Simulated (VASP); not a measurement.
A run of VASP 6.6.1 is set up as follows.

File INCAR:

```
PREC = Accurate
ENCUT = 520
EDIFF = 1E-7
ISMEAR = -1
SIGMA = 0.02
LREAL = F
LASPH = T
NELM = 100
ALGO = Fast
ISIF = 2
LWAVE = F
LCHARG = F
GGA = CA
NBANDS = 18
```

KPOINTS

```
regular mesh
0
Gamma
  8 8 8
```

Contents of POSCAR:

```
NiS2
1.0
    0.0000000000      2.8396653299      2.8396653299
    2.8396653299      0.0000000000      2.8396653299
    2.8396653299      2.8396653299      0.0000000000
Ni S
1 2
Direct
    0.0000000000      0.0000000000      0.0000000000
    0.2500000000      0.2500000000      0.2500000000
    0.7500000000      0.7500000000      0.7500000000
```

Potentials or basis: VASP PAW LDA potentials, release 64 (Ni, S).

Command:

```bash
$ cat potpaw_LDA.64/Ni/POTCAR potpaw_LDA.64/S/POTCAR > POTCAR
$ mpirun -np 1 vasp_std > vasp.out
```

(1) Predict the band gap on the k mesh.

(2) What does it give for the pressure?

Results:

(1) none (metal or under the smearing width).

(2) -7.4 GPa.

Caveat: the run has no spin polarisation.

Cost: the LDA single point behind this (3 atoms in its input) needed 43 s on one MPI rank of Intel Xeon Platinum 8259CL (Skylake/Cascade Lake). The host was shared with other jobs, which can slow a run.
